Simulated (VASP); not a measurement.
# Y16C (a cell with a defect) in VASP: single point with PBE+D3(BJ)

Aim: the single point of Y16C (a cell with a defect) with PBE+D3(BJ).

All numbers are computed with VASP 6.6.1; they aren't measurements. Logs are shortened: lines on timing, memory, paths and dates and some standing lists are left out, and cuts for length are marked.

### 1 The cell of the first run

The cell holds a defect, 17 atoms: a = 7.300 Å, b = 6.322 Å, c = 11.468 Å, α = 90.00°, β = 90.00°, γ = 90.00°.

### 2 Single point, PBE+D3(BJ)

Input file INCAR:

```
ALGO = Normal
EDIFF = 1E-6
ENCUT = 520
GGA = PE
ISIF = 2
ISMEAR = -1
IVDW = 12
LASPH = T
LCHARG = F
LREAL = Auto
LWAVE = F
NBANDS = 104
NELM = 80
PREC = Accurate
SIGMA = 0.1
```

Input file KPOINTS:

```
k-points
0
Gamma
  2 2 1
```

Input file POSCAR:

```
Y16C
1.0
   -3.6500000000     -6.3219850000      0.0000000000
    5.4750000000     -3.1609930000      0.0000000000
    0.0000000000      0.0000000000     11.4683000000
Y C
16 1
Direct
    0.7340220037      0.4853297376      0.0080133934
    0.4981181939      0.3525171521      0.2454505027
    0.7597472818      0.4776945349      0.5052972106
    0.5213204329      0.3276565443      0.7375635447
    0.5183698548     -0.0038995488     -0.0076646059
    0.2403156331      0.8772332531      0.2418405518
    0.5016898937      0.0131996551      0.5157869955
    0.2343550475      0.8508120408      0.7646207372
    0.2595884270      0.4812050701      0.0144746824
    0.0076909923      0.3672825793      0.2453633058
    0.2551892699      0.4869663626      0.4890001134
    0.0081262118      0.3152256937      0.7399527393
   -0.0069642756     -0.0111268687     -0.0067228796
    0.7197888312      0.8042427825      0.2328069548
    0.0146135342      0.0305642739      0.5155690033
    0.7286556096      0.8124188082      0.7580199332
    0.2837318105      0.1616111614      0.6273292467
```

Potentials or basis: VASP PAW PBE potentials, release 64 (Y_sv, C).

Started as:

```console
cat potpaw_PBE.64/Y_sv/POTCAR potpaw_PBE.64/C/POTCAR > POTCAR
mpirun -np 1 vasp_std > vasp.out
```

OUTCAR:

```text
EDIFF = 1E-6
   ENCUT = 520
   GGA = PE
   ISIF = 2
   ISMEAR = -1
   IVDW = 12
   LASPH = T
   LREAL = Auto
   NELM = 80
   PREC = Accurate
 IVDW          = 12

 ion  position               nearest neighbor table
   1  0.734  0.485  0.008-  14 3.27   2 3.33  10 3.46   9 3.46   5 3.48  16 3.54   5 3.60   4 3.61
                            13 3.67  13 3.71  12 3.82   9 3.84
   2  0.498  0.353  0.245-   9 3.27  14 3.29   1 3.33  11 3.42   6 3.55  10 3.58   3 3.63   5 3.68
                            10 3.72   7 3.77   6 3.81  14 3.83
   3  0.760  0.478  0.505-   4 3.32  15 3.39  12 3.40   7 3.49  10 3.56  16 3.60  11 3.62   2 3.63
                            11 3.69  14 3.76   7 3.88  15 3.96
   4  0.521  0.328  0.738-  17 2.39   7 3.23   3 3.32  16 3.43  12 3.55  11 3.59   5 3.60  16 3.60
                             1 3.61   8 3.68  12 3.75   9 3.83   8 3.93
   5  0.518  0.996  0.992-  16 3.31  14 3.35   8 3.46  13 3.47   1 3.48   6 3.59   4 3.60   1 3.60
                             9 3.61   2 3.68   9 3.77  13 3.84
   6  0.240  0.877  0.242-  13 3.45  14 3.53  10 3.53   2 3.55   5 3.59   9 3.62  10 3.64  15 3.68
                            11 3.76   7 3.77   2 3.81  14 3.83
   7  0.502  0.013  0.516-  17 2.25   4 3.23  16 3.47   3 3.49  11 3.51  15 3.56   8 3.61  15 3.75
                             2 3.77   6 3.77  11 3.79  14 3.85   3 3.88
   8  0.234  0.851  0.765-  17 2.54  13 3.28  12 3.38   5 3.46  15 3.47   7 3.61  16 3.62   4 3.68
                            16 3.70   9 3.70  12 3.78  11 3.91   4 3.93
   9  0.260  0.481  0.014-   2 3.27  10 3.30   1 3.46   5 3.61   6 3.62  13 3.68   8 3.70  13 3.76
                             5 3.77  12 3.79   4 3.83   1 3.84
  10  0.008  0.367  0.245-   9 3.30  11 3.41   1 3.46  14 3.47   6 3.53   3 3.56   2 3.58   6 3.64
                             2 3.72  13 3.75  15 3.76  14 4.14
  11  0.255  0.487  0.489-  17 2.61  15 3.39  10 3.41   2 3.42   7 3.51  12 3.57   4 3.59   3 3.62
                             3 3.69   6 3.76   7 3.79  15 3.87   8 3.91
  12  0.008  0.315  0.740-  17 2.58  15 3.14   8 3.38   3 3.40   4 3.55  13 3.56  11 3.57   4 3.75
                            16 3.75   8 3.78  16 3.78   9 3.79   1 3.82
  13  0.993  0.989  0.993-   8 3.28   6 3.45   5 3.47  16 3.50  12 3.56  14 3.59   1 3.67   9 3.68
                             1 3.71  10 3.75   9 3.76   5 3.84
  14  0.720  0.804  0.233-   1 3.27   2 3.29   5 3.35  10 3.47   6 3.53  13 3.59   3 3.76   2 3.83
                             6 3.83   7 3.85  10 4.14  15 4.15
  15  0.015  0.031  0.516-  17 2.49  12 3.14   3 3.39  11 3.39   8 3.47   7 3.56   6 3.68  16 3.74
                             7 3.75  10 3.76  11 3.87   3 3.96  14 4.15
  16  0.729  0.812  0.758-   5 3.31   4 3.43   7 3.47  13 3.50   1 3.54   3 3.60   4 3.60   8 3.62
                             8 3.70  15 3.74  12 3.75  12 3.78
  17  0.284  0.162  0.627-   7 2.25   4 2.39  15 2.49   8 2.54  12 2.58  11 2.61

  LATTYP: Found a simple orthorhombic cell.
 ALAT       =     6.3219855857
 B/A-ratio  =     1.1547004518
 C/A-ratio  =     1.8140345062

  Lattice vectors:

 A1 = (  -5.4750000000,   3.1609930000,   0.0000000000)
[... 153 lines left out ...]
   ISMEAR =    -1;   SIGMA  =   0.10  broadening in eV -4-tet -1-fermi 0-gaus
   EFERMI_NEDOS =   21; number of points for ismear=-14 and -15
   IALGO  =     38    algorithm
   IMIX   =      4    mixing-type and parameters
     AMIX     =   0.40;   BMIX     =  1.00
     AMIX_MAG =   1.60;   BMIX_MAG =  1.00
  volume/ion in A,a.u.               =      31.13       210.10
  Fermi-wavevector in a.u.,A,eV,Ry     =   1.142722  2.159431 17.766668  1.305813
  Thomas-Fermi vector in A             =   2.279419
   LORBIT       =      0    0 simple, 1 ext, 2 COOP (PROOUT), +10 PAW based schemes
   GGA     = PE    functional components
   LHFCALC =     F    Hartree Fock is set to
   AEXX    =    0.0000 exact exchange contribution
   IVDW    =    12    specifies the selected vdW correction
   LEPSILON=     F    determine dielectric tensor
   LRPA    =     F    only Hartree local field effects (RPA)
 non-spin polarized calculation
  energy-cutoff  :      520.00
  volume of cell :      529.27
 maximum number of plane-waves:     14300
   NGX = 27   NGY = 23   NGZ = 43

 number of electron     180.0000001 magnetization

 Free energy of the ion-electron system (eV)
  ---------------------------------------------------
  ext. energy  EPLUGINS =         0.00000000
  ---------------------------------------------------
  free energy    TOTEN  =      -111.60280662 eV

  energy without entropy =     -110.73386870  energy(sigma->0) =     -111.16833766

 E-fermi :   3.0749     XC(G=0):  -9.4529

 val. band max:        3.0712657153   @ k =  -0.0000   0.5000   0.0000
 cond. band min:       3.0887843838   @ k =   0.5000   0.5000   0.0000
 fundamental gap:      0.0175186686
 Fermi energy:         3.0749470816

 k-point     1 :       0.0000    0.0000    0.0000
  band No.  band energies     occupation
      1     -39.7854      2.00000
      2     -39.6829      2.00000
      3     -39.6734      2.00000
      4     -39.5993      2.00000
      5     -39.5898      2.00000
      6     -39.5716      2.00000
[... 409 lines left out ...]
    101       3.8830      0.00062
    102       3.9022      0.00051
 [bands above 102 left out]

------------------------ aborting loop because EDIFF is reached ----------------------------------------

 Edisp (eV)   -5.53285

 E8    (eV) :    -2.8930

  FORCE on cell =-STRESS in cart. coord.  units (eV):
  Direction    XX          YY          ZZ          XY          YZ          ZX
  --------------------------------------------------------------------------------------
  -------------------------------------------------------------------------------------
  Total      -2.56751    -4.15526    -2.51956     0.86094    -0.55430     1.82434
  in kB      -7.77227   -12.57864    -7.62711     2.60619    -1.67795     5.52257
  external pressure =       -9.33 kB  Pullay stress =        0.00 kB

 VOLUME and BASIS-vectors are now :
 -----------------------------------------------------------------------------
  energy-cutoff  :      520.00
  volume of cell :      529.27
      direct lattice vectors                 reciprocal lattice vectors
    -3.650000000 -6.321985000  0.000000000    -0.068493159 -0.118633621  0.000000000
     5.475000000 -3.160993000  0.000000000     0.136986296 -0.079089080  0.000000000
     0.000000000  0.000000000 11.468300000     0.000000000  0.000000000  0.087196882

 POSITION                                       TOTAL-FORCE (eV/Angst)
 -----------------------------------------------------------------------------------
     -0.02200     -6.17460      0.09190        -0.200102     -0.642125     -0.497116
      0.11190     -4.26340      2.81490        -0.812559      0.128150      0.363102
     -0.15770     -6.31310      5.79490         0.905897     -0.661487     -0.542416
     -0.10890     -4.33150      8.45860         0.330275      0.803350      0.634137
      3.56160     -6.42579     11.38040         0.450492      0.502219      0.349593
      3.92570     -4.29220      2.77350        -0.338597      0.195962     -0.066919
[... 9 lines left out ...]
      1.78840     -7.17460      8.69320        -0.474168     -0.669965     -0.135862
     -0.15080     -2.30460      7.19440         0.915174      0.935401      0.198706
 -----------------------------------------------------------------------------------
    total drift:                               -0.008538      0.000952      0.000033

  FREE ENERGIE OF THE ION-ELECTRON SYSTEM (eV)
  ---------------------------------------------------
  free  energy   TOTEN  =      -117.1356529658 eV

  energy  without entropy=     -116.2667150472  energy(sigma->0) =     -116.70118401
```

stdout:

```text
POSCAR found type information on POSCAR Y C
 POSCAR found :  2 types and      17 ions
 scaLAPACK will be used
 LDA part: xc-table for (Slater+PW92), standard interpolation
 POSCAR, INCAR and KPOINTS ok, starting setup
 FFT: planning ... GRIDC
 FFT: planning ... GRID_SOFT
 FFT: planning ... GRID
 WAVECAR not read
 entering main loop
```

Run time: 7 min. Hardware: 1 thread of Intel Xeon Platinum 8488C (Sapphire Rapids), shared host; peak memory 0.58 GiB.

What came out:

| Item | Value |
| --- | --- |
| Free energy | -117.1357 eV |
| Pressure | -0.9 GPa |
| Largest force | 1.324 eV/Å |
| Band gap on the k mesh | zero (bands 90 and 91 overlap by 0.11 eV) |
| Dispersion energy per atom | -0.325 eV |

Forces on the atoms (eV/Å):
```
Y   -0.200 -0.642 -0.497
Y   -0.813  0.128  0.363
Y    0.906 -0.661 -0.542
Y    0.330  0.803  0.634
Y    0.450  0.502  0.350
Y   -0.339  0.196 -0.067
Y   -0.643  0.464 -0.957
Y   -0.317 -0.474 -0.685
Y    0.439  0.008 -0.513
Y   -0.063  0.812  0.211
Y   -0.067 -0.151  0.518
Y    0.100 -0.544  0.543
Y    0.136  0.173  0.374
Y    0.492 -0.957  0.644
Y   -0.853  0.077 -0.437
Y   -0.474 -0.670 -0.136
C    0.915  0.935  0.199
```

Stress tensor (GPa, compression positive):
```
-0.78  0.26  0.55
 0.26 -1.26 -0.17
 0.55 -0.17 -0.76
```

Levels at points of the mesh, in eV from the Fermi level:
| k point | band 86 | band 87 | band 88 | band 89 | band 90 | band 91 | band 92 | band 93 | band 94 | band 95 |
| --- | --- | --- | --- | --- | --- | --- | --- | --- | --- | --- |
| (0.00, 0.00, 0.00) | -0.39 | -0.27 | -0.24 | -0.16 | -0.04 | -0.02 | 0.16 | 0.25 | 0.30 | 0.35 |
| (0.50, 0.00, 0.00) | -0.40 | -0.28 | -0.27 | 0.03 | 0.09 | 0.15 | 0.18 | 0.23 | 0.25 | 0.33 |
| (0.00, 0.50, 0.00) | -0.48 | -0.17 | -0.12 | -0.10 | -0.08 | 0.00 | 0.13 | 0.21 | 0.23 | 0.28 |
| (0.50, 0.50, 0.00) | -0.37 | -0.29 | -0.21 | -0.17 | -0.05 | 0.01 | 0.08 | 0.12 | 0.15 | 0.21 |

Caveat: the k points lie up to 0.55 Å⁻¹ apart.
